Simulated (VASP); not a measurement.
# Lattice of Mn2CdSe2S across functionals

Aim: relax Mn2CdSe2S with several functionals, and compare the cells. The levels: PBE, LDA, PBEsol and r2SCAN. The cell is invented: it takes the structure of a Materials Project entry for Mn2CdTe3 (space group 164 there), with some of its atoms replaced by other elements, volume scaled by an estimate. It may not be a known or stable phase.

Main program and level: VASP 6.6.1; PBE, spin-polarised from a ferromagnetic start; plane waves and PAW (Cd, Se, Mn_pv, S), in the first sound run; inputs show where later runs differ.

## (1) The structure

Before any relaxation, the start is as follows. The structure is trigonal, space group P-3m1 (No. 164). The conventional cell has a = 3.818 Å, b = 3.818 Å, c = 9.800 Å, α = 90.00°, β = 90.00°, γ = 120.00°. Cd has 6 Se at 2.89 Å nearest. Nearest to Se lie 3 Mn at 2.65 Å and 3 Cd at 2.89 Å. Nearest to Mn lie 3 Se at 2.65 Å and 3 S at 2.70 Å. S has 6 Mn at 2.70 Å nearest. It derives from Mn2CdTe3. it takes the structure of a Materials Project entry for Mn2CdTe3 (space group 164 there), with some of its atoms replaced by other elements, volume scaled by an estimate. Farther neighbours and most contacts between anions are not listed.

As a file:

```xyz
6
Lattice="3.8178 0.0000 0.0000 -1.9089 3.3064 0.0000 0.0000 0.0000 9.8001" Properties=species:S:1:pos:R:3 pbc="T T T"
Cd    0.0000    0.0000    0.0000
Se    0.0000    2.2042    1.8709
Se    1.9089    1.1021    7.9292
Mn    0.0000    2.2042    6.4619
Mn    1.9089    1.1021    3.3382
S     0.0000    0.0000    4.9001
```

## (2) Rough relaxation of the start cell

The start is only an estimate, so a cheap relaxation brings it near a minimum before any careful run. PBE, the usual starting point, adds the gradient of the density.

Contents of INCAR:

```
SYSTEM = Mn2CdSe2S
PREC = Normal
ENCUT = 400
EDIFF = 1E-05
NELM = 60
ISMEAR = -1
SIGMA = 0.05
LREAL = .FALSE.
ALGO = Fast
GGA = PE
NBANDS = 37
ISPIN = 2
MAGMOM = 0 0 0 4 4 0
LMAXMIX = 4
LORBIT = 11
LWAVE = .FALSE.
LCHARG = .FALSE.
KPAR = 2
IBRION = 2
NSW = 40
ISIF = 3
EDIFFG = -0.04
```

Contents of POSCAR:

```
Mn2CdSe2S
1.0
    3.8178500000      0.0000000000      0.0000000000
   -1.9089250000      3.3063550000      0.0000000000
    0.0000000000      0.0000000000      9.8001260000
Cd Se Mn S
1 2 2 1
Direct
    0.0000000000      0.0000000000      0.0000000000
    0.3333333300      0.6666666700      0.1909090000
    0.6666666700      0.3333333300      0.8090910000
    0.3333333300      0.6666666700      0.6593670000
    0.6666666700      0.3333333300      0.3406330000
    0.0000000000      0.0000000000      0.5000000000
```

Contents of KPOINTS:

```
Automatic mesh
0
Gamma
5 5 2
0 0 0
```

The projector-augmented-wave data sets are Cd, Se, Mn_pv and S (PBE family, release 64).

The run is started by

```
$ mpirun -np 2 vasp_std
```

What it wrote:

```text
[banner, memory and clock lines left out]
running    2 mpi-ranks, on    1 nodes
 distrk:  each k-point on    1 cores,    2 groups
 distr:  one band on    1 cores,    1 groups

 POSCAR found type information on POSCAR CdSeMnS
 POSCAR found :  4 types and       6 ions
 LDA part: xc-table for (Slater+PW92), standard interpolation
 POSCAR, INCAR and KPOINTS ok, starting setup
 FFT: planning ... GRIDC
 FFT: planning ... GRID_SOFT
 FFT: planning ... GRID
 WAVECAR not read
 entering main loop
       N       E                     dE             d eps       ncg     rms          rms(c)
DAV:   1     0.464750633157E+03    0.46475E+03   -0.25946E+04  1640   0.127E+03
DAV:   2     0.325344408827E+01   -0.46150E+03   -0.44225E+03  1552   0.373E+02
DAV:   3    -0.338476032898E+02   -0.37101E+02   -0.35832E+02  1818   0.106E+02
DAV:   4    -0.348759068266E+02   -0.10283E+01   -0.10211E+01  1638   0.163E+01
DAV:   5    -0.348933047722E+02   -0.17398E-01   -0.17392E-01  1760   0.245E+00    0.158E+01
RMM:   6    -0.330986477003E+02    0.17947E+01   -0.26589E+01  1494   0.281E+01    0.183E+01
RMM:   7    -0.321784859838E+02    0.92016E+00   -0.33616E+00  1480   0.107E+01    0.884E+00
RMM:   8    -0.321378747827E+02    0.40611E-01   -0.66162E-01  1487   0.319E+00    0.555E+00
RMM:   9    -0.321567779137E+02   -0.18903E-01   -0.18190E-01  1497   0.228E+00    0.133E+00
RMM:  10    -0.321710572435E+02   -0.14279E-01   -0.68899E-02  1497   0.107E+00    0.689E-01
RMM:  11    -0.321734224858E+02   -0.23652E-02   -0.80738E-03  1520   0.514E-01    0.280E-01
RMM:  12    -0.321738753228E+02   -0.45284E-03   -0.21638E-03  1506   0.232E-01    0.200E-01
RMM:  13    -0.321739980869E+02   -0.12276E-03   -0.44256E-04  1566   0.112E-01    0.113E-01
RMM:  14    -0.321740422024E+02   -0.44115E-04   -0.17899E-04  1392   0.789E-02    0.661E-02
RMM:  15    -0.321740641677E+02   -0.21965E-04   -0.50441E-05  1177   0.419E-02    0.167E-02
RMM:  16    -0.321740668727E+02   -0.27051E-05   -0.13807E-05   930   0.206E-02
   1 F= -.32174067E+02 E0= -.32159679E+02  d E =-.321741E+02  mag=     9.4718
 curvature:   0.00 expect dE= 0.000E+00 dE for cont linesearch  0.000E+00
 trial: gam= 0.00000 g(F)=  0.584E-01 g(S)=  0.585E-01 ort = 0.000E+00 (trialstep = 0.100E+01)
 search vector abs. value=  0.117E+00
 bond charge predicted
       N       E                     dE             d eps       ncg     rms          rms(c)
DAV:   1    -0.324800104812E+02   -0.30595E+00   -0.26221E+01  1910   0.907E+01    0.831E+00
RMM:   2    -0.322199852629E+02    0.26003E+00   -0.58787E+00  1729   0.187E+01    0.458E+00
RMM:   3    -0.322717387744E+02   -0.51754E-01   -0.12105E+00  1533   0.611E+00    0.212E+00
RMM:   4    -0.322619096806E+02    0.98291E-02   -0.17637E-01  1519   0.236E+00    0.135E+00
RMM:   5    -0.322607094284E+02    0.12003E-02   -0.46353E-02  1607   0.106E+00    0.833E-01
RMM:   6    -0.322598126297E+02    0.89680E-03   -0.64049E-03  1685   0.447E-01    0.420E-01
RMM:   7    -0.322596336670E+02    0.17896E-03   -0.16711E-03  1621   0.225E-01    0.118E-01
RMM:   8    -0.322596517079E+02   -0.18041E-04   -0.56525E-04  1515   0.127E-01    0.438E-02
RMM:   9    -0.322596632795E+02   -0.11572E-04   -0.15176E-04  1361   0.570E-02    0.309E-02
RMM:  10    -0.322596637514E+02   -0.47193E-06   -0.20314E-05   999   0.257E-02
   2 F= -.32259664E+02 E0= -.32248411E+02  d E =-.855969E-01  mag=     9.2720
[... from here on, the cycles between the ionic steps are left out ...]
   3 F= -.32279188E+02 E0= -.32268973E+02  d E =-.105122E+00  mag=     9.1453
   4 F= -.32307904E+02 E0= -.32297300E+02  d E =-.287154E-01  mag=     9.1658
   5 F= -.32310460E+02 E0= -.32299651E+02  d E =-.312721E-01  mag=     9.1729
   6 F= -.32310468E+02 E0= -.32299635E+02  d E =-.312798E-01  mag=     9.1740
   7 F= -.32314067E+02 E0= -.32303280E+02  d E =-.359889E-02  mag=     9.1275
   8 F= -.32321002E+02 E0= -.32310763E+02  d E =-.105336E-01  mag=     8.9796
   9 F= -.32316627E+02 E0= -.32307979E+02  d E =-.615861E-02  mag=     8.7406
  10 F= -.32322578E+02 E0= -.32313225E+02  d E =-.121100E-01  mag=     8.8900
 curvature:  -0.80 expect dE=-0.595E-03 dE for cont linesearch -0.425E-05
 trial: gam= 0.21249 g(F)=  0.386E-04 g(S)=  0.703E-03 ort = 0.138E-03 (trialstep = 0.247E+01)
 search vector abs. value=  0.961E-03
 bond charge predicted
       N       E                     dE             d eps       ncg     rms          rms(c)
DAV:   1    -0.323184205205E+02    0.41554E-02   -0.68792E-01  1937   0.119E+01    0.878E-01
RMM:   2    -0.323234402592E+02   -0.50197E-02   -0.10616E-01  1734   0.249E+00    0.475E-01
RMM:   3    -0.323243459095E+02   -0.90565E-03   -0.20770E-02  1555   0.870E-01    0.275E-01
RMM:   4    -0.323236361658E+02    0.70974E-03   -0.30542E-03  1589   0.337E-01    0.123E-01
RMM:   5    -0.323235817379E+02    0.54428E-04   -0.60302E-04  1535   0.127E-01    0.628E-02
RMM:   6    -0.323235902033E+02   -0.84654E-05   -0.11029E-04  1325   0.558E-02    0.394E-02
RMM:   7    -0.323235912462E+02   -0.10429E-05   -0.29097E-05  1002   0.256E-02
  11 F= -.32323591E+02 E0= -.32314727E+02  d E =-.101301E-02  mag=     8.8658
 trial-energy change:   -0.001013  1 .order   -0.001027   -0.001906   -0.000148
 step:   2.6824(harm=  2.6824)  dis= 0.00509  next Energy=   -32.323612 (dE=-0.103E-02)
 reached required accuracy - stopping structural energy minimisation
```

Elapsed: 2.8 min, on 2 MPI ranks of AMD EPYC 7R43, shared host; peak memory 0.34 GiB.

The logs omit lines about the potential files and the build; timing stands in the text.

OUTCAR, selected parts (step 2):

```text
ion  position               nearest neighbor table
   1  0.000  0.000  0.000-   2 2.89   3 2.89   3 2.89   2 2.89   3 2.89   2 2.89
   2  0.333  0.667  0.191-   5 2.65   5 2.65   5 2.65   1 2.89   1 2.89   1 2.89
   3  0.667  0.333  0.809-   4 2.65   4 2.65   4 2.65   1 2.89   1 2.89   1 2.89
   4  0.333  0.667  0.659-   3 2.65   3 2.65   3 2.65   6 2.70   6 2.70   6 2.70
   5  0.667  0.333  0.341-   2 2.65   2 2.65   2 2.65   6 2.70   6 2.70   6 2.70
   6  0.000  0.000  0.500-   4 2.70   5 2.70   5 2.70   4 2.70   5 2.70   4 2.70

  LATTYP: Found a hexagonal cell.
 ALAT       =     3.8178500000
 C/A-ratio  =     2.5669227445

 Subroutine GETGRP returns: Found 12 space group operations
 (whereof 12 operations were pure point group operations)

The static configuration has the point symmetry D_3d.

 Found     10 irreducible k-points:

   k-points           NKPTS =     10   k-points in BZ     NKDIM =     10   number of bands    NBANDS=     37

   dimension x,y,z NGX =    20 NGY =   20 NGZ =   48
   dimension x,y,z NGXF=    40 NGYF=   40 NGZF=   96

   ENCUT  =  400.0 eV  29.40 Ry    5.42 a.u.   6.23  6.23 15.98*2*pi/ulx,y,z

   NELECT =      56.0000    total number of electrons

 k-points in reciprocal lattice and weights: Automatic mesh
   0.00000000  0.00000000  0.00000000       0.020
   0.20000000  0.00000000  0.00000000       0.120
   0.40000000  0.00000000  0.00000000       0.120
   0.20000000  0.20000000  0.00000000       0.120
   0.40000000  0.20000000  0.00000000       0.120
   0.00000000  0.00000000  0.50000000       0.020
   0.20000000  0.00000000  0.50000000       0.120
   0.40000000  0.00000000  0.50000000       0.120
   0.20000000  0.20000000  0.50000000       0.120
   0.40000000  0.20000000  0.50000000       0.120

 average (electrostatic) potential at core
       1 -36.7391       2 -53.1309       3 -53.1309       4 -69.6982       5 -69.6982
       6 -86.8216

 E-fermi :   5.4210

 spin component 1
 k-point     1 :       0.0000    0.0000    0.0000
  band No.  band energies     occupation
    ...
     27       3.6766      1.00000
     28       3.9502      1.00000
     29       3.9502      1.00000
     30       5.1823      0.99163
     31       5.1823      0.99163
     32       5.6871      0.00485
     33       5.6871      0.00485
     34       6.0524      0.00000
     35       8.2892      0.00000
     36       8.9253      0.00000
    ...

 k-point     2 :       0.2000    0.0000    0.0000
  band No.  band energies     occupation
    ...
     28       3.5599      1.00000
     29       3.8729      1.00000
     30       4.3571      1.00000
     31       4.5390      1.00000
     32       4.6025      1.00000
     33       5.7006      0.00371
     34       7.4833      0.00000
     35       8.6772      0.00000
     36       9.6050      0.00000
     37      10.8231      0.00000

 k-point     3 :       0.4000    0.0000    0.0000
  band No.  band energies     occupation
    ...
     29       3.0402      1.00000
     30       3.9559      1.00000
     31       4.5443      1.00000
     32       4.9291      0.99995
     33       5.3399      0.83493
     34       5.7025      0.00357
     35       8.6104      0.00000
     36       9.0258      0.00000
     37       9.3495      0.00000

 k-point     4 :       0.2000    0.2000    0.0000
  band No.  band energies     occupation
    ...
     28       3.1573      1.00000
     29       3.1676      1.00000
     30       3.6058      1.00000
     31       4.1789      1.00000
     32       4.2661      1.00000
     33       5.5726      0.04596
     34       7.4144      0.00000
     35       8.7410      0.00000
     36       9.2591      0.00000
     37      10.8861      0.00000

 k-point     5 :       0.4000    0.2000    0.0000
  band No.  band energies     occupation
    ...
     29       3.3183      1.00000
     30       3.6392      1.00000
     31       3.7762      1.00000
     32       4.7895      1.00000
     33       4.8711      0.99998
     34       6.4614      0.00000
     35       8.4735      0.00000
     36       8.7285      0.00000
     37      10.3435      0.00000

 k-point     6 :       0.0000    0.0000    0.5000
  band No.  band energies     occupation
    ...
     27       3.2482      1.00000
     28       4.0719      1.00000
     29       4.0719      1.00000
     30       4.9505      0.99992
     31       4.9505      0.99992
     32       5.8403      0.00023
     33       5.8403      0.00023
     34       7.4148      0.00000
     35       8.0387      0.00000
     36       8.3871      0.00000
    ...

  Total       -0.0194309     -0.0194309      0.0290373      0.0000000     -0.0000000      0.0000000
  in kB       -0.2663240     -0.2663240      0.3979911      0.0000000     -0.0000000      0.0000000
  external PRESSURE =      -0.0448856 kB  Pullay stress =       0.0000000 kB

  energy-cutoff  :      400.00
  volume of cell :      116.89
      direct lattice vectors                 reciprocal lattice vectors
     3.765437959  0.000000000 -0.000000000     0.265573357  0.153328853 -0.000000000
    -1.882718980  3.260964845 -0.000000000    -0.000000000  0.306657706 -0.000000000
     0.000000000  0.000000000  9.519903339     0.000000000  0.000000000  0.105043083

 POSITION                                       TOTAL-FORCE (eV/Angst)
 -----------------------------------------------------------------------------------
     -1.88272      3.26096     -0.00000         0.000000     -0.000000      0.000000
     -0.00000      2.17398      1.85257         0.000000      0.000000      0.006842
      1.88272      1.08699      7.66734        -0.000000     -0.000000     -0.006842
     -0.00000      2.17398      6.12450         0.000000      0.000000      0.014615
      1.88272      1.08699      3.39540        -0.000000     -0.000000     -0.014615
     -1.88272      3.26096      4.75995         0.000000     -0.000000      0.000000
 -----------------------------------------------------------------------------------
    total drift:                               -0.000000     -0.000000      0.000000

  FREE ENERGIE OF THE ION-ELECTRON SYSTEM (eV)
  ---------------------------------------------------
  free  energy   TOTEN  =       -32.3235912462 eV

  energy  without entropy=      -32.3058625578  energy(sigma->0) =      -32.31472690

 reached required accuracy - stopping structural energy minimisation

 total charge
# of ion       s       p       d       tot
------------------------------------------
    1        0.437   0.235   9.563  10.235
    2        1.459   2.367   0.032   3.858
    3        1.459   2.367   0.032   3.858
    4        0.224   6.175   4.965  11.363
    5        0.224   6.175   4.965  11.363
    6        1.329   2.387   0.000   3.716
--------------------------------------------------
tot          5.132  19.705  19.556  44.393

 magnetization (x)
# of ion       s       p       d       tot
------------------------------------------
    1        0.011   0.024  -0.001   0.034
    2        0.014   0.012   0.008   0.034
    3        0.014   0.012   0.008   0.034
    4        0.042   0.034   3.963   4.039
    5        0.042   0.034   3.963   4.039
    6        0.023   0.038   0.000   0.061
--------------------------------------------------
tot          0.146   0.156   7.940   8.243

[... 6 further parts left out ...]
```

CONTCAR:

```
Mn2CdSe2S
   1.00000000000000
     3.7654379591758596    0.0000000000000000   -0.0000000000000000
    -1.8827189795879298    3.2609648448548834   -0.0000000000000000
     0.0000000000000000    0.0000000000000000    9.5199033388803631
  Cd              Se              Mn              S
     1     2     2     1
Direct
     0.0000000000000000    1.0000000000000000    0.0000000000000000
     0.3333333300000021    0.6666666699999979    0.1945992016638859
     0.6666666699999979    0.3333333300000021    0.8054007983361139
     0.3333333300000021    0.6666666699999979    0.6433367571794806
     0.6666666699999979    0.3333333300000021    0.3566632428205192
     0.0000000000000000    1.0000000000000000    0.5000000000000000
```

The magnetic state follows from one typed start and may not be the lowest. The k-mesh is coarse for a metal. LASPH is off, so gradient terms of the non-spherical density inside the spheres are left out; for open d or f shells this can shift gaps and moments. This relaxation is a rough one on cheap settings, only to bring the start near its minimum. The run keeps the 12 symmetry operations of its start, so it cannot find a distortion of lower symmetry.

Step by step:

| step | energy less that of the first step (eV) | largest force (eV/Å) | pressure (GPa) | volume (Å³) |
| --- | --- | --- | --- | --- |
| 1 | 0.0000 | 0.7277 | -1.84 | 123.71 |
| 2 | -0.0856 | 0.5721 | -0.23 | 119.52 |
| 3 | -0.1051 | 0.4637 | 1.19 | 116.56 |
| 4 | -0.1338 | 0.1495 | 0.23 | 117.90 |
| 5 | -0.1364 | 0.1651 | -0.12 | 118.43 |
| 6 | -0.1364 | 0.1689 | -0.16 | 118.48 |
| 7 | -0.1400 | 0.1386 | -0.16 | 118.22 |
| 8 | -0.1469 | 0.0513 | -0.11 | 117.44 |
| 9 | -0.1426 | 0.1328 | 0.33 | 115.88 |
| 10 | -0.1485 | 0.0193 | 0.01 | 116.93 |
| 11 | -0.1495 | 0.0146 | 0.00 | 116.89 |

| conventional cell, symmetrised | before | after | change |
| --- | --- | --- | --- |
| a (Å) | 3.818 | 3.765 | -1.4 % |
| b (Å) | 3.818 | 3.765 | -1.4 % |
| c (Å) | 9.800 | 9.520 | -2.9 % |
| volume (Å³/atom) | 20.62 | 19.48 | -5.5 % |

The atoms that moved most (Å, as changes of fractional coordinates times the final cell):

| atom | dx | dy | dz | length |
| --- | --- | --- | --- | --- |
| Mn4 | 0.000 | 0.000 | -0.153 | 0.153 |
| Mn5 | 0.000 | 0.000 | 0.153 | 0.153 |
| Se2 | 0.000 | 0.000 | 0.035 | 0.035 |
| Se3 | 0.000 | 0.000 | -0.035 | 0.035 |

The relaxed structure:

```
Cd Se Mn S
1.0
     3.76544    0.00000    0.00000
    -1.88272    3.26096    0.00000
     0.00000    0.00000    9.51990
Cd Se Mn S
1 2 2 1
Direct
  0.00000 0.00000 0.00000
  0.33333 0.66667 0.19460
  0.66667 0.33333 0.80540
  0.33333 0.66667 0.64334
  0.66667 0.33333 0.35666
  0.00000 0.00000 0.50000
```

Numbers from this step:

* electrons: 56
* bands: 37
* irreducible k-points: 10
* symmetry operations: 12
* free energy (TOTEN): -32.32 eV
* energy at zero smearing: -32.31 eV
* Fermi energy: 5.421 eV
* pressure: -0.004489 GPa
* moment of the cell, from the last line of the log: 8.866 μB
* metallic: yes
* SCF cycles over all ionic steps: 97

Spin moment in the PAW sphere by atom:

| atom | spin moment in the PAW sphere (μB) |
| --- | --- |
| Cd1 | 0.03 |
| Se2 | 0.03 |
| Se3 | 0.03 |
| Mn4 | 4.04 |
| Mn5 | 4.04 |
| S6 | 0.06 |

It ends with a largest force of 0.015 eV/Å and a pressure of 0.00 GPa.

(Part 1 of 5 ends here.)

[Lines on the potential files, build, host, timing and source positions are cut from VASP's logs without a mark.]

[Logs are printed without paths, hosts, clocks, repeated set-up lines and the standing remarks that a program may print on its own settings, such as how far it seeks lower states.]

[Hosts, paths, dates, database ids (printed as entryN), source tags and the programs' standing remarks are cut or masked in the printed files.]

[A measured line is paired with the nearest computed mode of its activity, which favours agreement.]

[In band tables of VASP the shares of atoms and orbitals are scaled to a sum of 1 inside the atoms' spheres.]
